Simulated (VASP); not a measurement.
```
C
1.0
    2.51936     0.00000     0.00000
   -1.25968     2.18183     0.00000
    0.00000     0.00000    25.26805
C
10
Cartesian
  0.00000   0.00000   8.77706
  0.00000   1.45455   8.26281
  1.25968   0.72728  10.83411
  0.00000   0.00000  10.31985
  0.00000   1.45455  12.89115
  1.25968   0.72728  12.37690
  0.00000   0.00000  14.94820
  0.00000   1.45455  14.43395
  1.25968   0.72728  17.00525
  0.00000   0.00000  16.49099
```

Level of theory: r2SCAN meta-GGA, VASP's PBE PAW potentials (set 64) (plane waves; VASP). Settings: PREC = Normal, EDIFF = 1E-5, 450 eV cut-off, 12×12×1 Γ-centred mesh, first-order Methfessel-Paxton smearing of 0.10 eV, potentials C.

The ions are relaxed. What does this cell relax into?

```
C
1.0
    2.51936     0.00000     0.00000
   -1.25968     2.18183     0.00000
    0.00000     0.00000    25.26805
C
10
Direct
  0.00000   0.00000   0.34207
  0.33333   0.66667   0.33155
  0.66667   0.33333   0.42815
  0.00000   0.00000   0.40909
  0.33333   0.66667   0.51004
  0.66667   0.33333   0.48996
  0.00000   0.00000   0.59091
  0.33333   0.66667   0.57185
  0.66667   0.33333   0.66845
  0.00000   0.00000   0.65793
```

How much energy does the relaxation gain?

The energy (σ→0) changes by -108.7 meV/atom, in 10 ionic steps.

The cell is a thin slab with vacuum, built from C (diamond): (111) face, bare on both sides and run without spin polarisation. Its 1×1 cell rules out the 2×1 reconstruction (Pandey chains) that the clean surface takes, so this is the relaxed unreconstructed surface, not the most stable one.
